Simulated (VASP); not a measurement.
# AgC (Fm-3m) in VASP: notebook

AgC is run at these levels: LDA; tasks: single point, relaxation of cell and atoms.

Program: VASP 6.6.1. These are calculated values, not measurements. Logs are shortened: lines on timing, memory, paths and dates and some standing lists are left out, and cuts for length are marked.

**1. The cell of the first run**

Symmetry: Fm-3m, No. 225, cubic system. Conventional cell: a = 4.527 Å, b = 4.527 Å, c = 4.527 Å, α = 90.00°, β = 90.00°, γ = 90.00°. Ag (site symmetry m-3m) has 6 C at 2.26 Å within 3.0 Å. C (site symmetry m-3m) has 6 Ag at 2.26 Å within 3.0 Å.

**2. Single point, LDA**

File INCAR:

```
SYSTEM = AgC
PREC = Accurate ; ENCUT = 520
EDIFF = 1E-6 ; ISMEAR = 0
SIGMA = 0.1 ; LREAL = .FALSE.
LASPH = .TRUE. ; NELM = 80
ALGO = Normal ; ISIF = 2
LWAVE = .FALSE. ; LCHARG = .FALSE.
NBANDS = 14
```

File KPOINTS:

```
regular mesh
0
G
  8 8 8
  0 0 0
```

File POSCAR:

```
AgC
1.0
   -2.2635809505      0.0000000000      2.2635809505
    0.0000000000      2.2635809505      2.2635809505
   -2.2635809505      2.2635809505      0.0000000000
Ag C
1 1
Direct
    0.0000000000      0.0000000000      0.0000000000
    0.5000000000      0.5000000000      0.5000000000
```

Potentials or basis: VASP PAW LDA potentials, release 64 (Ag, C).

Run with:

```
$ cat potpaw_LDA.64/Ag/POTCAR potpaw_LDA.64/C/POTCAR > POTCAR
$ mpirun -np 1 vasp_std > vasp.out
```

OUTCAR:

```text
SYSTEM = AgC
   PREC = Accurate
   ENCUT = 520
   EDIFF = 1E-6
   ISMEAR = 0
   LREAL = .FALSE.
   LASPH = .TRUE.
   NELM = 80
   ISIF = 2

 ion  position               nearest neighbor table
   1  0.000  0.000  0.000-   2 2.26   2 2.26   2 2.26   2 2.26   2 2.26   2 2.26
   2  0.500  0.500  0.500-   1 2.26   1 2.26   1 2.26   1 2.26   1 2.26   1 2.26

  LATTYP: Found a face centered cubic cell.
 ALAT       =     4.5271619010

  Lattice vectors:

 A1 = (  -2.2635809505,   0.0000000000,   2.2635809505)
 A2 = (   0.0000000000,   2.2635809505,   2.2635809505)
 A3 = (  -2.2635809505,   2.2635809505,   0.0000000000)

Analysis of symmetry for initial positions (statically):
=====================================================================
 Subroutine PRICEL returns:
 Original cell was already a primitive cell.

 Routine SETGRP: Setting up the symmetry group for a
 face centered cubic supercell.

 Subroutine GETGRP returns: Found 48 space group operations
 (whereof 48 operations were pure point group operations)
 out of a pool of 48 trial point group operations.

The static configuration has the point symmetry O_h .

Analysis of symmetry for dynamics (positions and initial velocities):
=====================================================================
 Subroutine PRICEL returns:
 Original cell was already a primitive cell.

 Routine SETGRP: Setting up the symmetry group for a
 face centered cubic supercell.

 Subroutine GETGRP returns: Found 48 space group operations
 (whereof 48 operations were pure point group operations)
 out of a pool of 48 trial point group operations.

The dynamic configuration has the point symmetry O_h .

 Subroutine INISYM returns: Found 48 space group operations
 (whereof 48 operations are pure point group operations),
 and found     1 'primitive' translations

----------------------------------------------------------------------------------------

                                     Primitive cell

  volume of cell :      23.1963

  direct lattice vectors                    reciprocal lattice vectors
    -2.263580951  0.000000000  2.263580951    -0.220888941 -0.220888941  0.220888941
     0.000000000  2.263580951  2.263580951     0.220888941  0.220888941  0.220888941
    -2.263580951  2.263580951  0.000000000    -0.220888941  0.220888941 -0.220888941

  length of vectors
     3.201186880  3.201186880  3.201186880     0.382590869  0.382590869  0.382590869

  position of ions in fractional coordinates (direct lattice)
     0.000000000  0.000000000  0.000000000
     0.500000000  0.500000000  0.500000000

  ion indices of the primitive-cell ions
   primitive index   ion index
                 1           1
                 2           2

----------------------------------------------------------------------------------------

 KPOINTS: regular mesh

Automatic generation of k-mesh.
 Grid dimensions read from file:
 generate k-points for:    8    8    8

 Generating k-lattice:

  Cartesian coordinates                     Fractional coordinates (reciprocal lattice)
    -0.027611118 -0.027611118  0.027611118     0.125000000  0.000000000  0.000000000
     0.027611118  0.027611118  0.027611118     0.000000000  0.125000000  0.000000000
    -0.027611118  0.027611118 -0.027611118     0.000000000  0.000000000  0.125000000

  Length of vectors
     0.047823859  0.047823859  0.047823859

  Shift w.r.t. Gamma in fractional coordinates (k-lattice)
     0.000000000  0.000000000  0.000000000

 Subroutine IBZKPT returns following result:
 ===========================================

 Found     29 irreducible k-points:

 Following reciprocal coordinates:
            Coordinates               Weight
  0.000000  0.000000  0.000000      1.000000
  0.125000  0.000000  0.000000      8.000000
  0.250000  0.000000  0.000000      8.000000
  0.375000  0.000000  0.000000      8.000000
  0.500000  0.000000  0.000000      4.000000
  0.125000  0.125000  0.000000      6.000000
[... 16 lines left out ...]
  0.500000  0.250000  0.125000     48.000000
 -0.375000  0.250000  0.125000     24.000000
 [... further k-points ...]
   k-points           NKPTS =     29   k-points in BZ     NKDIM =     29   number of bands    NBANDS=     14
   number of dos      NEDOS =    301   number of ions     NIONS =      2
   total plane-waves  NPLWV =  13824
   dimension x,y,z NGX =    24 NGY =   24 NGZ =   24
   dimension x,y,z NGXF=    48 NGYF=   48 NGZF=   48
   ions per type =               1   1
   NGX,Y,Z   is equivalent  to a cutoff of  12.46, 12.46, 12.46 a.u.
   NGXF,Y,Z  is equivalent  to a cutoff of  24.93, 24.93, 24.93 a.u.
 SYSTEM =  AgC
   PREC   = accura    normal or accurate (medium, high low for compatibility)
   ISTART =      0    job   : 0-new  1-cont  2-samecut
   ICHARG =      2    charge: 1-file 2-atom 10-const
   ISPIN  =      1    spin polarized calculation?
   LNONCOLLINEAR =      F non collinear calculations
   LSORBIT =      F    spin-orbit coupling
   LASPH  =      T    aspherical Exc in radial PAW
   ENCUT  =  520.0 eV  38.22 Ry    6.18 a.u.   5.95  5.95  5.95*2*pi/ulx,y,z
   NELM   =     80;   NELMIN=  2; NELMDL= -5     # of ELM steps
   EDIFF  = 0.1E-05   stopping-criterion for ELM
   LREAL  =      F    real-space projection
   EDIFFG = 0.1E-04   stopping-criterion for IOM
   NSW    =      0    number of steps for IOM
   IBRION =     -1    ionic relax: 0-MD 1-quasi-New 2-CG
   NFREE  =      0    steps in history (QN), initial steepest desc. (CG)
   ISIF   =      2    stress and relaxation
   ISYM   =      2    0-nonsym 1-usesym 2-fastsym
   POTIM  = 0.5000    time-step for ionic-motion
   TEBEG  =    0.0;   TEEND  =   0.0 temperature during run
   PSTRESS=    0.0 pullay stress
   NELECT =      15.0000    total number of electrons
   NUPDOWN=      -1.0000    fix difference up-down
   EMIN   =  10.00;   EMAX   =-10.00  energy-range for DOS
   EFERMI =   0.00;   METHOD = LEGACY
   ISMEAR =     0;   SIGMA  =   0.10  broadening in eV -4-tet -1-fermi 0-gaus
   EFERMI_NEDOS =   21; number of points for ismear=-14 and -15
   IALGO  =     38    algorithm
   IMIX   =      4    mixing-type and parameters
     AMIX     =   0.40;   BMIX     =  1.00
     AMIX_MAG =   1.60;   BMIX_MAG =  1.00
  volume/ion in A,a.u.               =      11.60        78.27
  Fermi-wavevector in a.u.,A,eV,Ry     =   1.415683  2.675252 27.268214  2.004157
  Thomas-Fermi vector in A             =   2.537096
   LORBIT       =      0    0 simple, 1 ext, 2 COOP (PROOUT), +10 PAW based schemes
   GGA     = CA    functional components
   LHFCALC =     F    Hartree Fock is set to
   AEXX    =    0.0000 exact exchange contribution
   IVDW    =     0    specifies the selected vdW correction
   LEPSILON=     F    determine dielectric tensor
   LRPA    =     F    only Hartree local field effects (RPA)
 non-spin polarized calculation
 Gauss-broadening in eV      SIGMA  =   0.10
  energy-cutoff  :      520.00
  volume of cell :       23.20
 maximum number of plane-waves:       637
   NGX = 11   NGY = 11   NGZ = 11

 number of electron      14.9999994 magnetization

 Free energy of the ion-electron system (eV)
  ---------------------------------------------------
  ext. energy  EPLUGINS =         0.00000000
  ---------------------------------------------------
  free energy    TOTEN  =        -9.55416894 eV

  energy without entropy =       -9.54906779  energy(sigma->0) =       -9.55161836

 E-fermi :   8.5120     XC(G=0): -12.8712

 val. band max:        8.4391586387   @ k =  -0.3750   0.2500   0.0000
 cond. band min:       8.5274507275   @ k =   0.2500   0.2500   0.0000
 fundamental gap:      0.0882920888
 Fermi energy:         8.5119830802

 k-point     1 :       0.0000    0.0000    0.0000
  band No.  band energies     occupation
      1      -4.7092      2.00000
      2       3.0748      2.00000
      3       3.0748      2.00000
      4       3.0748      2.00000
      5       3.3630      2.00000
      6       3.3630      2.00000
      7       8.9347      0.00000
      8       8.9347      0.00000
      9       8.9347      0.00000
     10      15.1069      0.00000
     11      21.8880      0.00000
     12      25.6828      0.00000
     13      25.6828      0.00000
     14      25.6828      0.00000

 k-point     2 :       0.1250    0.0000    0.0000
  band No.  band energies     occupation
      1      -4.4143      2.00000
      2       2.9068      2.00000
      3       2.9871      2.00000
      4       2.9871      2.00000
      5       3.2829      2.00000
      6       3.2829      2.00000
      7       8.2704      1.99937
      8       9.4027      0.00000
      9       9.4027      0.00000
     10      15.7798      0.00000
     11      21.1331      0.00000
     12      24.8655      0.00000
     13      24.8655      0.00000
     14      25.2045      0.00000

 k-point     3 :       0.2500    0.0000    0.0000
  band No.  band energies     occupation
      1      -3.5791      2.00000
      2       2.3501      2.00000
      3       2.4244      2.00000
      4       2.4244      2.00000
      5       3.5854      2.00000
      6       3.5854      2.00000
      7       7.1032      2.00000
      8      10.4383      0.00000
      9      10.4383      0.00000
     10      16.4774      0.00000
     11      19.8476      0.00000
     12      22.6659      0.00000
     13      22.6659      0.00000
     14      25.7184      0.00000
[... 324 lines left out ...]
 k-point    23 :       0.5000    0.2500    0.1250
  band No.  band energies     occupation
      1      -2.3214      2.00000
      2       1.4623      2.00000
      3       2.2106      2.00000
      4       2.3612      2.00000
      5       3.8841      2.00000
      6       4.3356      2.00000
      7       6.6662      2.00000
      8       8.8397      0.00000
      9      10.8158      0.00000
     10      17.5438      0.00000
     11      18.2228      0.00000
     12      19.9278      0.00000
     13      22.3329      0.00000
     14      26.6866      0.00000

 k-point    24 :      -0.3750    0.2500    0.1250
  band No.  band energies     occupation
      1      -1.9516      2.00000
      2       1.3061      2.00000
      3       2.1647      2.00000
      4       2.2701      2.00000
      5       4.1134      2.00000
      6       4.4034      2.00000
      7       6.0366      2.00000
      8       9.4777      0.00000
      9      10.3378      0.00000
     10      17.1427      0.00000
     11      18.1562      0.00000
     12      20.4791      0.00000
     13      21.7489      0.00000
     14      28.3750      0.00000

 [... further k-points ...]

------------------------ aborting loop because EDIFF is reached ----------------------------------------

  FORCE on cell =-STRESS in cart. coord.  units (eV):
  Direction    XX          YY          ZZ          XY          YZ          ZX
  --------------------------------------------------------------------------------------
  -------------------------------------------------------------------------------------
  Total        0.0177146      0.0177146      0.0177146     -0.0000000      0.0000000      0.0000000
  in kB        1.2235592      1.2235592      1.2235592     -0.0000000      0.0000000      0.0000000
  external PRESSURE =       1.2235592 kB  Pullay stress =       0.0000000 kB

 VOLUME and BASIS-vectors are now :
 -----------------------------------------------------------------------------
  energy-cutoff  :      520.00
  volume of cell :       23.20
      direct lattice vectors                 reciprocal lattice vectors
    -2.263580951  0.000000000  2.263580951    -0.220888941 -0.220888941  0.220888941
     0.000000000  2.263580951  2.263580951     0.220888941  0.220888941  0.220888941
    -2.263580951  2.263580951  0.000000000    -0.220888941  0.220888941 -0.220888941

 POSITION                                       TOTAL-FORCE (eV/Angst)
 -----------------------------------------------------------------------------------
      0.00000      0.00000      0.00000        -0.000000      0.000000      0.000000
     -2.26358      2.26358      2.26358         0.000000     -0.000000     -0.000000
 -----------------------------------------------------------------------------------
    total drift:                                0.000000      0.000000     -0.000000

  FREE ENERGIE OF THE ION-ELECTRON SYSTEM (eV)
  ---------------------------------------------------
  free  energy   TOTEN  =        -9.5541689410 eV

  energy  without entropy=       -9.5490677883  energy(sigma->0) =       -9.55161836
```

Run time: 7.4 s. Hardware: 1 thread of Intel Xeon 8259CL, shared host; peak memory 0.13 GiB.

What came out:

| Property | Result |
| --- | --- |
| Free energy | -9.5542 eV |
| Pressure | 0.1 GPa |
| Band gap on the k mesh | zero (an odd number of electrons rules out a gap without spin polarisation) |

Caveat: an odd number of electrons without spin polarisation forces a metal; a magnetic or distorted state may lie lower.

**3. Relaxation of cell and atoms, LDA**

This run uses another cell than the first one, of 15.93 Å³/atom.

File INCAR:

```
PREC     = Accurate       # precision mode
ENCUT    = 600            # plane-wave cutoff, eV
EDIFF    = 1E-6           # SCF threshold, eV
ISMEAR   = 0              # smearing method
SIGMA    = 0.1            # smearing width, eV
LREAL    = False          # projectors in reciprocal space
LASPH    = True           # aspherical terms in the spheres
NELM     = 60             # most SCF steps
ALGO     = Normal         # electronic algorithm
ISIF     = 3              # what is computed and relaxed
LWAVE    = False          # write WAVECAR
LCHARG   = False          # write CHGCAR
IBRION   = 2              # ionic algorithm
NSW      = 100            # ionic steps
EDIFFG   = -0.05          # ionic threshold
```

File KPOINTS:

```
regular mesh
0
Gamma
  8 8 8
```

File POSCAR:

```
AgC
1.0
   -2.5162600000      0.0000000000      2.5162600000
    0.0000000000      2.5162600000      2.5162600000
   -2.5162600000      2.5162600000      0.0000000000
Ag C
1 1
Direct
    0.0000000000      0.0000000000      0.0000000000
    0.5000000000      0.5000000000      0.5000000000
```

Potentials or basis: VASP PAW LDA potentials, release 64 (Ag, C).

Run with:

```
$ cat potpaw_LDA.64/Ag/POTCAR potpaw_LDA.64/C/POTCAR > POTCAR
$ mpirun -np 1 vasp_std > vasp.out
```

Wall time 31 s (1 thread of Intel Xeon 8259CL, shared host); peak memory 0.16 GiB.

Results (log left out):

- Free energy: -9.5608 eV
- Relaxed volume: 11.58 Å³/atom
- Relaxed cell: a = 3.200 Å, b = 3.200 Å, c = 3.200 Å, α = 60.00°, β = 60.00°, γ = 60.00°
- Space group after relaxing (to 0.1 Å): Fm-3m (No. 225)
- Energy gained by relaxing: 478.1 meV/atom
- Ionic steps: 3
- Pressure after relaxing: 0.2 GPa
- Band gap on the k mesh: zero (an odd number of electrons rules out a gap without spin polarisation)

Step by step:
| step | energy change (eV) | largest force (eV/Å) | pressure (GPa) | volume (Å³) |
| --- | --- | --- | --- | --- |
| 1 | 0.0000 | 0.0000 | -25.41 | 31.86 |
| 2 | -0.8866 | 0.0000 | 14.74 | 21.57 |
| 3 | -0.9562 | 0.0000 | 0.24 | 23.17 |

Final structure:
```
Ag C
1.0
    -2.26270    0.00000    2.26270
     0.00000    2.26270    2.26270
    -2.26270    2.26270    0.00000
Ag C
1 1
Cartesian
  0.0000 0.0000 0.0000
  -2.2627 2.2627 2.2627
```

Levels at points of the mesh, in eV from the Fermi level:
```csv
k point,band 4,band 5,band 6,band 7,band 8,band 9,band 10,band 11
"(0.00, 0.00, 0.00)",-5.44,-5.15,-5.15,0.42,0.42,0.42,6.61,13.38
"(0.50, 0.00, 0.00)",-6.75,-4.42,-4.42,-2.42,3.36,3.36,6.44,11.46
"(0.50, 0.50, 0.00)",-4.66,-4.12,-4.12,-1.57,-1.46,-1.46,5.49,11.52
```

Caveat: the volume moved by over 15 % at a fixed basis, so the end points are rough; an odd number of electrons without spin polarisation forces a metal; a magnetic or distorted state may lie lower.

(Continued in part 2 of 2.)

The gap in the log of VASP goes by the Fermi energy; the results here count the filled bands.